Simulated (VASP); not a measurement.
# Sr3Sc2Fe2As2O5 with r2SCAN: from relaxation to properties, part 6 of 8

Aim: relax Sr3Sc2Fe2As2O5 with r2SCAN, compute its properties on that cell and hold them against experiment. The start is a computed cell from the Materials Project.

VASP 6.6.1; r2SCAN, spin-polarised from a ferromagnetic start; plane waves and PAW (Sr_sv, Sc_sv, Fe, As, O).

Still holding for the runs below: The magnetic state follows from one typed start and may not be the lowest.

So far, moment of the cell, from the last line of the log (μB): step 2 (relaxing cell and atoms (r2SCAN)) 7.11. The relaxed cell has a = 4.087, c = 27.451 Å (conventional setting).

## Step 6: Density of states (r2SCAN)

Here the states are counted by energy and projected on the atoms. The mesh is finer than in the run before.

INCAR reads:

```
SYSTEM = Sr3Sc2Fe2As2O5
PREC = Accurate
ENCUT = 520
EDIFF = 1E-06
NELM = 100
ISMEAR = -5
SIGMA = 0.05
LREAL = .FALSE.
ALGO = Normal
METAGGA = R2SCAN
LASPH = .TRUE.
NBANDS = 97
ISPIN = 2
MAGMOM = 0 0.009 0.009 0.005 0.005 3.267 3.267 0.072 0.072 0.008 0.008 0.008 0.008 0.005
LMAXMIX = 4
LORBIT = 11
LWAVE = .FALSE.
LCHARG = .FALSE.
KPAR = 8
NEDOS = 2001
```

POSCAR reads:

```
Sr3Sc2Fe2As2O5
1.0
    0.0000000000     -4.0866801128      0.0000000000
   -4.0866801128      0.0000000000      0.0000000000
    2.0433400564     -2.0433400564    -13.7254649647
Sr Sc Fe As O
3 2 2 2 5
Direct
    0.5000000000      0.5000000000      0.0000000000
    0.6367726140      0.3632273860      0.7264547721
    0.3632273860      0.6367726140      0.2735452279
    0.9277614700      0.0722385300      0.1444770599
    0.0722385300      0.9277614700      0.8555229401
    0.7500000000      0.7500000000      0.5000000000
    0.2500000000      0.2500000000      0.5000000000
    0.8031938149      0.1968061851      0.3936123702
    0.1968061851      0.8031938149      0.6063876298
    0.9182618949      0.5817381051      0.1634762102
    0.4182618949      0.0817381051      0.1634762102
    0.0817381051      0.4182618949      0.8365237898
    0.5817381051      0.9182618949      0.8365237898
    0.0000000000      0.0000000000      0.0000000000
```

KPOINTS reads:

```
Automatic mesh
0
Gamma
10 10 10
0 0 0
```

PAW data sets: Sr_sv, Sc_sv, Fe, As and O (PBE family, release 64).

The run is started by

```sh
$ mpirun -np 8 vasp_std
```

The program printed:

```text
[... set-up lines as in an earlier step ...]
 entering main loop
       N       E                     dE             d eps       ncg     rms          rms(c)
DAV:   1     0.127217115213E+04    0.12722E+04   -0.45086E+04 39576   0.116E+03
DAV:   2    -0.481201634647E+02   -0.13203E+04   -0.12109E+04 40005   0.377E+02
DAV:   3    -0.222389856297E+03   -0.17427E+03   -0.16441E+03 48808   0.148E+02
DAV:   4    -0.239740731631E+03   -0.17351E+02   -0.16835E+02 68560   0.465E+01
DAV:   5    -0.241239391999E+03   -0.14987E+01   -0.14580E+01 75832   0.107E+01    0.470E+01
DAV:   6    -0.231571688514E+03    0.96677E+01   -0.18442E+02 62466   0.761E+01    0.987E+01
DAV:   7    -0.189208572655E+03    0.42363E+02   -0.10586E+02 58944   0.526E+01    0.202E+01
DAV:   8    -0.190626028069E+03   -0.14175E+01   -0.82984E+00 62336   0.139E+01    0.142E+01
DAV:   9    -0.190509090396E+03    0.11694E+00   -0.97594E-01 56798   0.601E+00    0.704E+00
DAV:  10    -0.190438546805E+03    0.70544E-01   -0.47624E-01 61960   0.579E+00    0.229E+00
DAV:  11    -0.190452271874E+03   -0.13725E-01   -0.17999E-01 55144   0.260E+00    0.136E+00
DAV:  12    -0.190456817681E+03   -0.45458E-02   -0.30436E-02 65360   0.844E-01    0.796E-01
DAV:  13    -0.190458993953E+03   -0.21763E-02   -0.48761E-03 58641   0.415E-01    0.706E-01
DAV:  14    -0.190457242580E+03    0.17514E-02   -0.24546E-03 63752   0.476E-01    0.331E-01
DAV:  15    -0.190457100850E+03    0.14173E-03   -0.70351E-04 67845   0.142E-01    0.259E-01
DAV:  16    -0.190456837345E+03    0.26351E-03   -0.17856E-04 69223   0.147E-01    0.179E-01
DAV:  17    -0.190456617341E+03    0.22000E-03   -0.19023E-04 66758   0.164E-01    0.840E-02
DAV:  18    -0.190456578553E+03    0.38788E-04   -0.24274E-04 63088   0.825E-02    0.363E-02
DAV:  19    -0.190456580532E+03   -0.19788E-05   -0.62504E-05 67430   0.354E-02    0.194E-02
DAV:  20    -0.190456579247E+03    0.12852E-05   -0.75636E-06 62496   0.248E-02    0.527E-03
DAV:  21    -0.190456576907E+03    0.23401E-05   -0.48939E-06 49854   0.845E-03    0.301E-03
DAV:  22    -0.190456576785E+03    0.12110E-06   -0.71264E-07 26558   0.392E-03
   1 F= -.19045658E+03 E0= -.19045658E+03  d E =0.000000E+00  mag=     7.0174
 -----------------------------------------------------------------------------
|                                                                             |
|           W    W    AA    RRRRR   N    N  II  N    N   GGGG   !!!           |
|           W    W   A  A   R    R  NN   N  II  NN   N  G    G  !!!           |
|           W    W  A    A  R    R  N N  N  II  N N  N  G       !!!           |
|           W WW W  AAAAAA  RRRRR   N  N N  II  N  N N  G  GGG   !            |
|           WW  WW  A    A  R   R   N   NN  II  N   NN  G    G                |
|           W    W  A    A  R    R  N    N  II  N    N   GGGG   !!!           |
|                                                                             |
|     Tetrahedron method does not include variations of the Fermi             |
|     occupations, so forces and stress will be inaccurate. We suggest        |
|     using a different smearing scheme ISMEAR = 1 or 2 for metals in         |
|     relaxations.                                                            |
|                                                                             |
 -----------------------------------------------------------------------------
```

The job ended after 28 min (8 MPI ranks of Intel Xeon 6975P-C (Granite Rapids), shared host; peak memory 21 GiB).

OUTCAR, selected parts (step 6):

```text
   k-points           NKPTS =    102   k-points in BZ     NKDIM =    102   number of bands    NBANDS=     97

   NELECT =     108.0000    total number of electrons

 E-fermi :   4.2194

 spin component 1
 k-point     1 :       0.0000    0.0000    0.0000
  band No.  band energies     occupation
    ...
     52       1.9181      1.00000
     53       1.9181      1.00000
     54       2.5690      1.00000
     55       2.5691      1.00000
     56       3.8987      1.00000
     57       5.0180      0.00000
     58       5.0180      0.00000
     59       6.8694      0.00000
     60       6.9132      0.00000
     61       6.9847      0.00000
    ...

 k-point     2 :       0.1000    0.0000    0.0000
  band No.  band energies     occupation
    ...
     52       1.8308      1.00000
     53       1.8491      1.00000
     54       2.1732      1.00000
     55       2.7589      1.00000
     56       3.9051      1.00000
     57       4.5724      0.01941
     58       4.9842      0.00000
     59       7.0223      0.00000
     60       7.0732      0.00000
     61       7.0775      0.00000
    ...

  Total       -0.1575895     -0.1575895      0.0126797      0.0000000      0.0000000     -0.0000000
  in kB       -1.1014618     -1.1014618      0.0886240      0.0000000      0.0000000     -0.0000000
  external PRESSURE =      -0.7047665 kB  Pullay stress =       0.0000000 kB

 POSITION                                       TOTAL-FORCE (eV/Angst)
 -----------------------------------------------------------------------------------
     -2.04334     -2.04334      0.00000        -0.000000     -0.000000      0.000000
      0.00000     -4.08668     -9.97093         0.000000     -0.000000     -0.005765
     -2.04334     -2.04334     -3.75454        -0.000000      0.000000      0.005765
     -0.00000     -4.08668     -1.98301         0.000000     -0.000000     -0.003173
     -2.04334     -2.04334    -11.74245        -0.000000      0.000000      0.003173
     -2.04334     -4.08668     -6.86273         0.000000     -0.000000      0.000000
      0.00000     -2.04334     -6.86273        -0.000000      0.000000      0.000000
      0.00000     -4.08668     -5.40251        -0.000000      0.000000     -0.025439
     -2.04334     -2.04334     -8.32295         0.000000     -0.000000      0.025439
     -2.04334     -4.08668     -2.24379        -0.000000      0.000000     -0.005991
      0.00000     -2.04334     -2.24379        -0.000000      0.000000     -0.005991
      0.00000     -2.04334    -11.48168         0.000000     -0.000000      0.005991
     -2.04334     -4.08668    -11.48168         0.000000     -0.000000      0.005991
      0.00000      0.00000      0.00000        -0.000000     -0.000000      0.000000
 -----------------------------------------------------------------------------------
    total drift:                               -0.000000      0.000000      0.000000

  FREE ENERGIE OF THE ION-ELECTRON SYSTEM (eV)
  ---------------------------------------------------
  free  energy   TOTEN  =      -190.4565767855 eV

  energy  without entropy=     -190.4565767855  energy(sigma->0) =     -190.45657679

 magnetization (x)
# of ion       s       p       d       tot
------------------------------------------
    1        0.000   0.000   0.000   0.000
    2        0.000   0.001   0.006   0.007
    3        0.000   0.001   0.006   0.007
    4        0.001   0.001   0.003   0.005
    5        0.001   0.001   0.003   0.005
    6        0.038   0.043   3.166   3.247
    7        0.038   0.043   3.166   3.247
    8        0.010   0.050   0.002   0.062
    9        0.010   0.050   0.002   0.062
   10        0.001   0.007   0.000   0.008
   11        0.001   0.007   0.000   0.008
   12        0.001   0.007   0.000   0.008
   13        0.001   0.007   0.000   0.008
   14        0.001   0.004   0.000   0.005
--------------------------------------------------
tot          0.101   0.224   6.355   6.680

[... 6 parts as in an earlier step ...]

[... 15 further parts left out ...]
```

With tetrahedra the forces and stress of a metal are not exact derivatives of the energy.

Numbers from this step:

```
SCF cycles                                        : 22
irreducible k-points                              : 102
free energy (TOTEN)                               : -190.4566 eV
Fermi energy                                      : 4.219 eV
pressure                                          : -0.07048 GPa
moment of the cell, from the last line of the log : 7.017 μB
DOS at the Fermi level                            : 3.451 states/eV/cell
```

The density of states has structure finer than the step of the table below, so its rows give means over 0.5 eV, whole bins alone (the curve runs from -12.0 to 2.83 eV). Peaks (eV: height): total down -4.50: 12.3, -3.94: 9.24, -2.89: 9.63, -2.61: 9.85; total up -4.50: 13.1, -4.22: 13.4, -3.87: 18.6, -2.82: 7.91; Fe d up -5.34: 1.75, -4.22: 5.55, -3.87: 9.07, -3.66: 6.02; Fe d down 0.11: 2.97, 0.60: 5.36, 1.44: 3.75, 1.65: 4.09; O p up -4.64: 3.89, -4.50: 5.37, -3.94: 4.67, -2.82: 3.89.

States under -12.0 eV and over 2.8 eV are left out. Table of density of states by energy, zero at the Fermi level; means over each step; 7 of 24 lines; values in states/eV/cell:

| energy (eV) | total down | total up | Fe d up | Fe d down | O p up | O p down | As p up |
| --- | --- | --- | --- | --- | --- | --- | --- |
| -11.5 | 0.858 | 1.14 | 0.0283 | 0.0101 | 3.5e-5 | 0 | 0.00455 |
| -11.0 | 2.77 | 2.31 | 0.102 | 0.0727 | 6.5e-4 | 6.4e-4 | 0.00409 |
| -10.5 | 0 | 0 | 0 | 0 | 0 | 0 | 0 |
| -10.0 | 0 | 0 | 0 | 0 | 0 | 0 | 0 |
| -9.5 | 0 | 0 | 0 | 0 | 0 | 0 | 0 |
| -9.0 | 0 | 0 | 0 | 0 | 0 | 0 | 0 |
| -8.5 | 0 | 0 | 0 | 0 | 0 | 0 | 0 |
| -8.0 | 0 | 0 | 0 | 0 | 0 | 0 | 0 |
| -7.5 | 0 | 0 | 0 | 0 | 0 | 0 | 0 |
| -7.0 | 0 | 0 | 0 | 0 | 0 | 0 | 0 |
| -6.5 | 0 | 0 | 0 | 0 | 0 | 0 | 0 |
| -6.0 | 0 | 0 | 0 | 0 | 0 | 0 | 0 |
| -5.5 | 0.332 | 2.66 | 0.734 | 8.1e-4 | 0.276 | 0.147 | 0.283 |
| -5.0 | 4.83 | 6.79 | 1.54 | 0.0576 | 1.90 | 2.01 | 0.377 |
| -4.5 | 8.51 | 10.8 | 3.11 | 0.148 | 3.47 | 3.58 | 0.384 |
| -4.0 | 7.14 | 12.8 | 5.10 | 0.0698 | 3.64 | 3.55 | 0.245 |
| -3.5 | 5.29 | 9.21 | 4.23 | 0.126 | 2.41 | 2.53 | 0.150 |
| -3.0 | 6.29 | 6.79 | 1.20 | 0.408 | 2.82 | 2.39 | 0.294 |
| -2.5 | 7.51 | 4.69 | 0.405 | 0.863 | 2.51 | 2.70 | 0.147 |
| -2.0 | 2.13 | 1.16 | 0.333 | 0.324 | 0.261 | 0.501 | 0.132 |
| -1.5 | 0.462 | 1.68 | 0.596 | 0.382 | 0.0465 | 4.3e-4 | 0.313 |
| -1.0 | 1.53 | 1.99 | 0.551 | 1.13 | 0.0655 | 0.00407 | 0.444 |
| -0.5 | 1.83 | 2.08 | 0.495 | 1.36 | 0.0764 | 0.00600 | 0.516 |
| 0.0 | 2.76 | 0.798 | 0.203 | 2.07 | 0.0142 | 0.0200 | 0.224 |
| 0.5 | 3.90 | 0.577 | 0.136 | 3.26 | 0.00767 | 0.0157 | 0.183 |
| 1.0 | 1.88 | 0.0281 | 0.00400 | 1.53 | 1.6e-4 | 0.00612 | 0.00585 |
| 1.5 | 4.20 | 0 | 0 | 3.09 | 0 | 0.0290 | 0 |
| 2.0 | 3.01 | 0 | 0 | 1.93 | 0 | 0.0305 | 0 |
| 2.5 | 0.437 | 0.0729 | 0.00474 | 0.204 | 6.5e-4 | 0.00602 | 3.0e-4 |

The finer mesh and the other smearing move the Fermi level by -0.01 eV from the 7×7×7 run, a small shift, which tests the Fermi level alone. Of the states within 0.3 eV of the Fermi level, the largest shares in the PAW spheres are Fe d 64 % and As p 8 %. The rest lies in smaller channels or between the spheres.

(Continued in part 7 of 8.)

[Lines on the potential files, build, host, timing and source positions are cut from VASP's logs without a mark.]

[Logs are printed without paths, hosts, clocks, repeated set-up lines and the standing remarks that a program may print on its own settings, such as how far it seeks lower states.]

[Hosts, paths, dates, database ids (printed as entryN), source tags and the programs' standing remarks are cut or masked in the printed files.]

[A measured line is paired with the nearest computed mode of its activity, which favours agreement.]

[In band tables of VASP the shares of atoms and orbitals are scaled to a sum of 1 inside the atoms' spheres.]
